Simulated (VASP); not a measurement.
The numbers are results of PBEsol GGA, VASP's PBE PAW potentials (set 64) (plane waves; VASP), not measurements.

VASP ran on this input.

KPOINTS:
```
Automatic mesh
0
Gamma
12 12 12
0 0 0
```

**INCAR**
```
SYSTEM  =  HgBr
PREC  =  Accurate; ENCUT  =  400; LREAL  =  .FALSE.
LASPH  =  .TRUE.; NBANDS  =  69
EDIFF  =  1E-7; NELM  =  100; ALGO  =  Normal
LMAXMIX  =  6
ISMEAR  =  0; SIGMA  =  0.01
GGA  =  PS
LWAVE  =  .FALSE.; LCHARG  =  .FALSE.; NEDOS  =  1001
LOPTICS  =  .TRUE.; CSHIFT  =  0.1
```

### POSCAR
```
HgBr
1
   -2.3003993501     2.3003993501     5.6137898026
    2.3003993501    -2.3003993501     5.6137898026
    2.3003993501     2.3003993501    -5.6137898026
Hg Br
2 2
Direct
  0.8845362514   0.8845362514   0.0000000000
  0.1154637486   0.1154637486   0.0000000000
  0.6551010295   0.6551010295   0.0000000000
  0.3448989705   0.3448989705   0.0000000000
```

POTCAR, in this order: Hg Br (PBE.64 set). Program: vasp_std.

Output of the run:

File OSZICAR:
```
       N       E                     dE             d eps       ncg     rms          rms(c)
DAV:   1     0.281578706871E+03    0.28158E+03   -0.12436E+04 22502   0.399E+02
DAV:   2     0.810076119817E+01   -0.27348E+03   -0.23761E+03 25977   0.139E+02
DAV:   3    -0.694246097512E+01   -0.15043E+02   -0.14879E+02 26668   0.361E+01
DAV:   4    -0.700867642411E+01   -0.66215E-01   -0.66197E-01 25900   0.246E+00
DAV:   5    -0.700885199746E+01   -0.17557E-03   -0.17557E-03 25891   0.119E-01    0.920E+00
DAV:   6    -0.643332513810E+01    0.57553E+00   -0.26757E-01 28174   0.462E+00    0.666E+00
DAV:   7    -0.639164119315E+01    0.41684E-01   -0.14740E-01 26363   0.120E+00    0.317E+00
DAV:   8    -0.638777664755E+01    0.38645E-02   -0.31124E-02 25489   0.744E-01    0.494E-01
DAV:   9    -0.638749935314E+01    0.27729E-03   -0.10647E-03 25770   0.173E-01    0.145E-01
DAV:  10    -0.638754718144E+01   -0.47828E-04   -0.22962E-04 25428   0.433E-02    0.450E-02
DAV:  11    -0.638755788780E+01   -0.10706E-04   -0.26936E-05 26533   0.210E-02    0.237E-02
DAV:  12    -0.638755853592E+01   -0.64812E-06   -0.10267E-06 25769   0.421E-03    0.771E-03
DAV:  13    -0.638755844403E+01    0.91887E-07   -0.30244E-07 25839   0.171E-03
   1 F= -.63875584E+01 E0= -.63875584E+01  d E =-.199952E-33
 imaginary and real dielectric function
```

**OUTCAR**
```
------------------------ aborting loop because EDIFF is reached ----------------------------------------
  FORCE on cell =-STRESS in cart. coord.  units (eV):
  Direction    XX          YY          ZZ          XY          YZ          ZX
  --------------------------------------------------------------------------------------
  Total       -0.0069272     -0.0069272     -0.0170414      0.0000000      0.0000000      0.0000000
  in kB       -0.0934003     -0.0934003     -0.2297704      0.0000000      0.0000000      0.0000000
  external PRESSURE =      -0.1388570 kB  Pullay stress =       0.0000000 kB
  volume of cell :      118.83
      direct lattice vectors                 reciprocal lattice vectors
    -2.300399350  2.300399350  5.613789803     0.000000000  0.217353565  0.089066391
     2.300399350 -2.300399350  5.613789803     0.217353565  0.000000000  0.089066391
     2.300399350  2.300399350 -5.613789803     0.217353565  0.217353565  0.000000000
 POSITION                                       TOTAL-FORCE (eV/Angst)
 -----------------------------------------------------------------------------------
      0.00000      0.00000      9.93120         0.000000      0.000000      0.006465
      0.00000      0.00000      1.29638        -0.000000     -0.000000     -0.006465
      0.00000      0.00000      7.35520        -0.000000     -0.000000     -0.015453
      0.00000      0.00000      3.87238         0.000000      0.000000      0.015453
 -----------------------------------------------------------------------------------
    total drift:                                0.000000      0.000000     -0.000000
  FREE ENERGIE OF THE ION-ELECTRON SYSTEM (eV)
  ---------------------------------------------------
  free  energy   TOTEN  =        -6.3875584440 eV

  energy  without entropy=       -6.3875584440  energy(sigma->0) =       -6.38755844

 plasma frequency squared (from intraband transitions) (eV^2)
  --------------------------------------------------------------------------------------
       0.000       0.000       0.000
       0.000       0.000       0.000
       0.000       0.000       0.000

 plasma frequency squared (from interband transitions, int dw w eps(2)(w)) (eV^2)
  --------------------------------------------------------------------------------------
     344.826       0.000       0.000       0.000      -0.000       0.000
       0.000      -0.000     344.826       0.000      -0.000       0.000
      -0.000      -0.000      -0.000      -0.000     345.846       0.000
```
(Selected blocks of OUTCAR.)

**OUTCAR**
```
 val. band max:        0.2484117486   @ k =  -0.1667   0.2500   0.1667

 cond. band min:       1.9947798427   @ k =  -0.3333  -0.3333   0.3333


 Fermi energy:         0.3302910437

 k-point     1 :       0.0000    0.0000    0.0000
  band No.  band energies     occupation
      1     -14.0766      2.00000
      2     -13.4786      2.00000
      3      -6.8256      2.00000
      4      -5.6651      2.00000
      5      -5.6651      2.00000
      6      -5.0907      2.00000
      7      -5.0687      2.00000
      8      -4.9404      2.00000
      9      -4.8746      2.00000
     10      -4.8746      2.00000
     11      -4.8365      2.00000
     12      -4.5426      2.00000
     13      -2.9165      2.00000
     14      -2.7472      2.00000
     15      -2.7040      2.00000
     16      -1.5637      2.00000
     17      -1.5637      2.00000
     18      -1.0820      2.00000
     19      -1.0820      2.00000
     20       3.1601      0.00000
     21       6.0748      0.00000
     22       6.0748      0.00000
     23       6.9319      0.00000
     24       7.1347      0.00000
     25       8.1798      0.00000
     26       9.5866      0.00000
     27       9.5866      0.00000
     28      10.7370      0.00000
     29      10.9131      0.00000
     30      11.1449      0.00000
     31      12.8313      0.00000
     32      12.8313      0.00000
     33      13.3794      0.00000
     34      13.3794      0.00000
     35      13.5713      0.00000
     36      14.3280      0.00000
     37      15.3266      0.00000
     38      15.5074      0.00000
     39      15.8235      0.00000
     40      16.4354      0.00000
     41      16.7315      0.00000
     42      17.0853      0.00000
     43      17.0853      0.00000
     44      21.3061      0.00000
     45      21.3061      0.00000
     46      22.3343      0.00000
     47      22.3553      0.00000
     48      22.3553      0.00000
     49      23.6471      0.00000
     50      23.8714      0.00000
     51      24.0010      0.00000
...
```

The dielectric response may not be converged in the k-mesh; for small gaps it tends to come out too large. Without a dispersion term in the relaxation, distances and binding between the weakly bound layers, chains or molecules are unreliable, and so is what depends on them. Unless said otherwise, spin-orbit coupling is left out, though it shifts the bands of the heavy elements here.

The structure comes from a computed database's HgBr entry (I4/mmm); how it stands against other phases isn't given here. It was relaxed first, which changed the volume by -6 %.
